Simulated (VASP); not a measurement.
# TiCl2 (Fm-3m) in VASP: relaxation of cell and atoms with r2SCAN+U

Aim: the relaxation of cell and atoms of TiCl2 with r2SCAN+U.

Everything below comes from runs of VASP 6.6.1. Logs are shortened: lines on timing, memory, paths and dates and some standing lists are left out, and cuts for length are marked.

## 1. The cell of the first run

Symmetry: Fm-3m, No. 225, cubic system. Conventional cell: a = 6.427 Å, b = 6.427 Å, c = 6.427 Å, α = 90.00°, β = 90.00°, γ = 90.00°. Within 3.7 Å of Ti (site symmetry m-3m) lie 8 Cl at 2.78 Å. Within 3.7 Å of Cl (site symmetry -43m) lie 4 Ti at 2.78 Å and 6 Cl at 3.21 Å.

## 2. Relaxation of cell and atoms, r2SCAN+U, collinear spin

Contents of POSCAR:

```
TiCl2
1.0
    0.0000000000      3.2135536984      3.2135536984
    3.2135536984      0.0000000000      3.2135536984
    6.4271073969      6.4271073969      0.0000000000
Ti Cl
2 4
Direct
    0.0000000000      1.0000000000      1.0000000000
    0.0000000000      1.0000000000      0.5000000000
    0.2500000000      0.2500000000      0.1250000000
    0.7500000000      0.7500000000      0.3750000000
    0.2500000000      0.2500000000      0.6250000000
    0.7500000000      0.7500000000      0.8750000000
```

Contents of INCAR.step1:

```
SYSTEM = TiCl2
ALGO = Normal
EDIFF = 1E-4
ENCUT = 600
GGA = PE
ISMEAR = 0
ISPIN = 2
LASPH = .True.
LCHARG = .False.
LDAU = .True.
LDAUJ = 0 0
LDAUL = 2 -1
LDAUTYPE = 2
LDAUU = 4 0
LMAXMIX = 4
LREAL = .False.
LUSENCCL = .False.
LWAVE = .True.
MAGMOM = 1 -1 0 0 0 0
NELM = 150
PREC = Accurate
SIGMA = 0.02
```

Contents of INCAR.step2:

```
SYSTEM = TiCl2
ALGO = Normal
EDIFF = 1E-6
EDIFFG = -0.01
ENCUT = 600
IBRION = 2
ISIF = 3
ISMEAR = 0
ISPIN = 2
ISTART = 1
LASPH = .True.
LCHARG = .False.
LDAU = .True.
LDAUJ = 0 0
LDAUL = 2 -1
LDAUPRINT = 1
LDAUTYPE = 2
LDAUU = 4 0
LMAXMIX = 4
LMIXTAU = .True.
LORBIT = 11
LREAL = .False.
LUSENCCL = .False.
LWAVE = .False.
MAGMOM = 1 -1 0 0 0 0
METAGGA = R2SCAN
NELM = 150
NSW = 80
PREC = Accurate
SIGMA = 0.02
```

Contents of KPOINTS:

```
k-points
0
Gamma
  6 6 3
  0 0 0
```

Potentials or basis: VASP PAW PBE potentials, release 64 (Ti_sv, Cl).

Command:

```
cat potpaw_PBE.64/Ti_sv/POTCAR potpaw_PBE.64/Cl/POTCAR > POTCAR
cp INCAR.step1 INCAR
mpirun -np 1 vasp_std > vasp.out
cp INCAR.step2 INCAR
mpirun -np 1 vasp_std > vasp.out
```

OUTCAR:

```text
SYSTEM = TiCl2
   EDIFF = 1E-6
   EDIFFG = -0.01
   ENCUT = 600
   IBRION = 2
   ISIF = 3
   ISMEAR = 0
   ISPIN = 2
   ISTART = 1
   LASPH = .True.
   LORBIT = 11
   LREAL = .False.
   METAGGA = R2SCAN
   NELM = 150
   NSW = 80
   PREC = Accurate

 ion  position               nearest neighbor table
   1  0.000  0.000  0.000-   6 2.78   6 2.78   3 2.78   3 2.78   3 2.78   6 2.78   5 2.78   4 2.78

   2  0.000  0.000  0.500-   4 2.78   4 2.78   5 2.78   5 2.78   4 2.78   5 2.78   3 2.78   6 2.78

   3  0.250  0.250  0.125-   1 2.78   1 2.78   1 2.78   2 2.78
   4  0.750  0.750  0.375-   2 2.78   2 2.78   2 2.78   1 2.78
   5  0.250  0.250  0.625-   2 2.78   2 2.78   2 2.78   1 2.78
   6  0.750  0.750  0.875-   1 2.78   1 2.78   1 2.78   2 2.78

  LATTYP: Found a trigonal (rhomboedric) cell.
 ALAT       =     7.8715668222
 COS(alpha) =     0.8333333333

  Lattice vectors:

 A1 = (   6.4271073969,   3.2135536985,  -3.2135536984)
 A2 = (   3.2135536985,   3.2135536985,  -6.4271073968)
 A3 = (   3.2135536985,   6.4271073969,  -3.2135536984)

Analysis of symmetry for initial positions (statically):
=====================================================================
 Subroutine PRICEL returns following result:

  LATTYP: Found a face centered cubic cell.
 ALAT       =     6.4271073968
[... 12 lines left out ...]
 Subroutine GETGRP returns: Found 12 space group operations
 (whereof 12 operations were pure point group operations)
 out of a pool of 12 trial point group operations.

The static configuration has the point symmetry D_3d.

Analysis of symmetry for dynamics (positions and initial velocities):
=====================================================================
 Subroutine PRICEL returns following result:

  LATTYP: Found a face centered cubic cell.
 ALAT       =     6.4271073968
[... 12 lines left out ...]
 Subroutine GETGRP returns: Found 12 space group operations
 (whereof 12 operations were pure point group operations)
 out of a pool of 12 trial point group operations.

The dynamic configuration has the point symmetry D_3d.

Analysis of structural, dynamic, and magnetic symmetry:
=====================================================================
 Subroutine PRICEL returns following result:

  LATTYP: Found a face centered cubic cell.
 ALAT       =     6.4271073968
[... 12 lines left out ...]
 Subroutine GETGRP returns: Found 12 space group operations
 (whereof 12 operations were pure point group operations)
 out of a pool of 12 trial point group operations.

The overall configuration has the point symmetry D_3d.

 Subroutine INISYM returns: Found 12 space group operations
 (whereof 12 operations are pure point group operations),
 and found     2 'primitive' translations

----------------------------------------------------------------------------------------

                                     Primitive cell

  volume of cell :      66.3723

[... 1313 lines left out ...]
  0.0000  0.0000  0.0041  0.0000 -0.0000
  0.0000 -0.0000  0.0000  0.0304  0.0000
 -0.0000 -0.0000 -0.0000  0.0000  0.0041

 occupancies and eigenvectors

  o =  0.0041  v =  0.0000  0.0000  0.0000  0.0000  0.0000 -0.0012 -0.0006  1.0000 -0.0006  0.0002      0.0000  0.0000  0.0000  0.0000  0.0000  0.0000  0.0000  0.0000  0.0000  0.0000
  o =  0.0041  v =  0.0000  0.0000  0.0000  0.0000  0.0000  0.0000  0.0010 -0.0002 -0.0010  1.0000      0.0000  0.0000  0.0000  0.0000  0.0000  0.0000  0.0000  0.0000  0.0000  0.0000
  o =  0.0304  v =  0.0000  0.0000  0.0000  0.0000  0.0000 -0.5774  0.5774  0.0000  0.5774 -0.0000      0.0000  0.0000  0.0000  0.0000  0.0000  0.0000  0.0000  0.0000  0.0000  0.0000
  o =  0.0305  v =  0.0000  0.0000  0.0000  0.0000  0.0000  0.0000  0.7071  0.0000 -0.7071 -0.0014      0.0000  0.0000  0.0000  0.0000  0.0000  0.0000  0.0000  0.0000  0.0000  0.0000
  o =  0.0305  v =  0.0000  0.0000  0.0000  0.0000  0.0000 -0.8165 -0.4082 -0.0014 -0.4083 -0.0000      0.0000  0.0000  0.0000  0.0000  0.0000  0.0000  0.0000  0.0000  0.0000  0.0000
  o =  0.0378  v =  0.5774 -0.5774 -0.0000 -0.5774  0.0000  0.0000  0.0000  0.0000  0.0000  0.0000      0.0000  0.0000  0.0000  0.0000  0.0000  0.0000  0.0000  0.0000  0.0000  0.0000
  o =  0.0379  v = -0.0000  0.7071  0.0000 -0.7071  0.0020  0.0000  0.0000  0.0000  0.0000  0.0000      0.0000  0.0000  0.0000  0.0000  0.0000  0.0000  0.0000  0.0000  0.0000  0.0000
  o =  0.0379  v =  0.8165  0.4083 -0.0020  0.4082  0.0000  0.0000  0.0000  0.0000  0.0000  0.0000      0.0000  0.0000  0.0000  0.0000  0.0000  0.0000  0.0000  0.0000  0.0000  0.0000
  o =  0.8588  v = -0.0017 -0.0008 -1.0000 -0.0008  0.0000  0.0000  0.0000  0.0000  0.0000  0.0000      0.0000  0.0000  0.0000  0.0000  0.0000  0.0000  0.0000  0.0000  0.0000  0.0000
  o =  0.8588  v =  0.0000 -0.0014  0.0000  0.0014  1.0000  0.0000  0.0000  0.0000  0.0000  0.0000      0.0000  0.0000  0.0000  0.0000  0.0000  0.0000  0.0000  0.0000  0.0000  0.0000

atom =   2  type =  1  l = 2

 onsite density matrix

spin component  1

  0.0304  0.0000  0.0000  0.0000 -0.0000
  0.0000  0.0304  0.0000 -0.0000 -0.0000
  0.0000  0.0000  0.0041  0.0000 -0.0000
  0.0000 -0.0000  0.0000  0.0304  0.0000
 -0.0000 -0.0000 -0.0000  0.0000  0.0041

spin component  2

  0.0379  0.0000  0.0014  0.0000  0.0000
  0.0000  0.0379  0.0007 -0.0000 -0.0012
  0.0014  0.0007  0.8588  0.0007  0.0000
  0.0000 -0.0000  0.0007  0.0379  0.0012
  0.0000 -0.0012  0.0000  0.0012  0.8588

 occupancies and eigenvectors

  o =  0.0041  v =  0.0012  0.0006 -1.0000  0.0006 -0.0003  0.0000  0.0000  0.0000  0.0000  0.0000      0.0000  0.0000  0.0000  0.0000  0.0000  0.0000  0.0000  0.0000  0.0000  0.0000
  o =  0.0041  v =  0.0000  0.0010 -0.0003 -0.0010  1.0000  0.0000  0.0000  0.0000  0.0000  0.0000      0.0000  0.0000  0.0000  0.0000  0.0000  0.0000  0.0000  0.0000  0.0000  0.0000
  o =  0.0304  v = -0.5774  0.5774  0.0000  0.5774  0.0000  0.0000  0.0000  0.0000  0.0000  0.0000      0.0000  0.0000  0.0000  0.0000  0.0000  0.0000  0.0000  0.0000  0.0000  0.0000
  o =  0.0305  v = -0.0001  0.7071 -0.0000 -0.7072 -0.0014  0.0000  0.0000  0.0000  0.0000  0.0000      0.0000  0.0000  0.0000  0.0000  0.0000  0.0000  0.0000  0.0000  0.0000  0.0000
  o =  0.0305  v = -0.8165 -0.4083 -0.0014 -0.4082  0.0000  0.0000  0.0000  0.0000  0.0000  0.0000      0.0000  0.0000  0.0000  0.0000  0.0000  0.0000  0.0000  0.0000  0.0000  0.0000
  o =  0.0378  v =  0.0000  0.0000  0.0000  0.0000  0.0000  0.5774 -0.5774 -0.0000 -0.5774  0.0000      0.0000  0.0000  0.0000  0.0000  0.0000  0.0000  0.0000  0.0000  0.0000  0.0000
  o =  0.0379  v =  0.0000  0.0000  0.0000  0.0000  0.0000 -0.0001  0.7070  0.0000 -0.7072  0.0020      0.0000  0.0000  0.0000  0.0000  0.0000  0.0000  0.0000  0.0000  0.0000  0.0000
  o =  0.0379  v =  0.0000  0.0000  0.0000  0.0000  0.0000  0.8165  0.4084 -0.0020  0.4081  0.0000      0.0000  0.0000  0.0000  0.0000  0.0000  0.0000  0.0000  0.0000  0.0000  0.0000
  o =  0.8588  v =  0.0000  0.0000  0.0000  0.0000  0.0000 -0.0017 -0.0008 -1.0000 -0.0008  0.0000      0.0000  0.0000  0.0000  0.0000  0.0000  0.0000  0.0000  0.0000  0.0000  0.0000
  o =  0.8588  v =  0.0000  0.0000  0.0000  0.0000  0.0000  0.0000 -0.0014  0.0000  0.0014  1.0000      0.0000  0.0000  0.0000  0.0000  0.0000  0.0000  0.0000  0.0000  0.0000  0.0000

 number of electron      51.9999997 magnetization      -0.0000000

 Free energy of the ion-electron system (eV)
  ---------------------------------------------------
  ext. energy  EPLUGINS =         0.00000000
  ---------------------------------------------------
  free energy    TOTEN  =       -57.58553144 eV

  energy without entropy =      -57.58553144  energy(sigma->0) =      -57.58553144

 E-fermi :   3.5263     XC(G=0):  -9.8320

 val. band max:        3.3321861332   @ k =  -0.1667   0.1667   0.0000
 cond. band min:       7.8243115157   @ k =   0.5000   0.0000   0.0000
 fundamental gap:      4.4921253825
 Fermi energy:         3.5263468791

 spin component 1

 k-point     1 :       0.0000    0.0000    0.0000
  band No.  band energies     occupation
      1     -55.0017      1.00000
      2     -53.0833      1.00000
      3     -30.3399      1.00000
      4     -30.3336      1.00000
      5     -30.3334      1.00000
      6     -28.3401      1.00000
[... 1080 lines left out ...]
     30       8.7201      0.00000
     31       8.9732      0.00000

------------------------ aborting loop because EDIFF is reached ----------------------------------------

  FORCE on cell =-STRESS in cart. coord.  units (eV):
  Direction    XX          YY          ZZ          XY          YZ          ZX
  --------------------------------------------------------------------------------------
  -------------------------------------------------------------------------------------
  Total        0.0253204      0.0253204      0.0253204      0.0215161     -0.0215161     -0.0215161
  in kB        0.3087930      0.3087930      0.3087930      0.2623983     -0.2623983     -0.2623983
  external PRESSURE =       0.3087930 kB  Pullay stress =       0.0000000 kB

 VOLUME and BASIS-vectors are now :
 -----------------------------------------------------------------------------
  energy-cutoff  :      600.00
  volume of cell :      131.38
      direct lattice vectors                 reciprocal lattice vectors
    -0.000000000  3.201805986  3.201805986    -0.156129618  0.156194115  0.156129618
     3.201805986 -0.000000000  3.201805986     0.156194115 -0.156129618  0.156129618
     6.406258402  6.406258402 -0.002646431     0.078032560  0.078032560 -0.078032560

 POSITION                                       TOTAL-FORCE (eV/Angst)
 -----------------------------------------------------------------------------------
      3.20181      3.20181      6.40361        -0.000000     -0.000000      0.000000
      6.40494      6.40494      6.40229        -0.000000     -0.000000      0.000000
      1.60106      1.60106      1.60075        -0.001973     -0.001973      0.001973
      4.80388      4.80388      4.80154         0.001973      0.001973     -0.001973
      4.80418      4.80418      1.59943        -0.001973     -0.001973      0.001973
      8.00701      8.00701      4.80022         0.001973      0.001973     -0.001973
 -----------------------------------------------------------------------------------
    total drift:                                0.000000      0.000000      0.000000

  FREE ENERGIE OF THE ION-ELECTRON SYSTEM (eV)
  ---------------------------------------------------
  free  energy   TOTEN  =       -57.5855314402 eV

  energy  without entropy=      -57.5855314402  energy(sigma->0) =      -57.58553144

 reached required accuracy - stopping structural energy minimisation

 total charge

# of ion       s       p       d       tot
------------------------------------------
    1        2.072   6.010   1.917  10.000
    2        2.072   6.010   1.917  10.000
    3        1.605   3.611   0.000   5.216
    4        1.605   3.611   0.000   5.216
    5        1.605   3.611   0.000   5.216
    6        1.605   3.611   0.000   5.216
--------------------------------------------------
tot         10.563  26.466   3.834  40.863

 magnetization (x)

# of ion       s       p       d       tot
------------------------------------------
    1        0.013   0.008   1.722   1.744
    2       -0.013  -0.008  -1.722  -1.744
    3       -0.000  -0.008   0.000  -0.008
    4        0.000   0.008   0.000   0.008
    5        0.000   0.008   0.000   0.008
    6       -0.000  -0.008   0.000  -0.008
--------------------------------------------------
tot          0.000   0.000   0.000   0.000
```

Wall time 6 min (1 × NVIDIA H100 80GB with 1 thread of AMD EPYC 7R13 (Zen 3), shared host); peak memory 1.5 GiB.

What came out:

* Free energy: -57.5855 eV
* Relaxed volume: 21.90 Å³/atom
* Relaxed cell: a = 4.528 Å, b = 4.528 Å, c = 9.060 Å, α = 60.01°, β = 60.01°, γ = 60.00°
* Space group after relaxing (to 0.1 Å): Fm-3m (No. 225)
* Energy gained by relaxing: 0.3 meV/atom
* Ionic steps: 2
* Pressure after relaxing: 0.0 GPa
* Band gap on the k mesh: 4.49 eV
* Net moment: 0.00 μB per cell
* Site moments: Ti +1.74, -1.74; Cl -0.01, +0.01 (each value once) μB
* Valence electrons inside the program's atomic spheres: Ti 10.00; Cl 5.22

Step by step:
| step | energy change (eV) | largest force (eV/Å) | pressure (GPa) | volume (Å³) |
| --- | --- | --- | --- | --- |
| 1 | 0.0000 | 0.0064 | -0.52 | 132.74 |
| 2 | -0.0019 | 0.0034 | 0.03 | 131.38 |

Final structure:
```
Ti Cl
1.0
     0.00000    3.20181    3.20181
     3.20181    0.00000    3.20181
     6.40626    6.40626   -0.00265
Ti Cl
2 4
Direct
  0.00000 0.00000 0.00000
  0.00000 0.00000 0.50000
  0.25003 0.25003 0.12496
  0.74997 0.74997 0.37504
  0.25003 0.25003 0.62496
  0.74997 0.74997 0.87504
```

Levels at points of the mesh, in eV from the valence-band top:
Spin up:
```csv
k point,band 24,band 25,band 26,band 27,band 28,band 29
"(0.00, 0.00, 0.00)",-1.72,-0.18,-0.18,4.56,4.93,5.13
"(0.50, 0.00, 0.00)",-0.97,-0.07,-0.05,4.49,4.70,4.95
```
Spin down:
```
           k point  band 22  band 23  band 24  band 25  band 26  band 27  band 28  band 29  band 30  band 31
(0.00, 0.00, 0.00)    -1.73    -1.73    -1.72    -0.18    -0.18     4.56     4.93     5.13     5.13     5.87
(0.50, 0.00, 0.00)    -1.59    -1.58    -0.97    -0.07    -0.05     4.49     4.70     4.95     5.00     5.67
```

Eigenvalues of the final occupation matrices:
```csv
site,spin,trace,eigenvalues
site 1 d,1,1.83,0.04 0.04 0.04 0.86 0.86
site 1 d,2,0.10,0.00 0.00 0.03 0.03 0.03
site 2 d,1,0.10,0.00 0.00 0.03 0.03 0.03
site 2 d,2,1.83,0.04 0.04 0.04 0.86 0.86
```

Caveat: the PAW data sets were made with another functional, which shifts forces and pressure a little. A k mesh can miss the band edges.
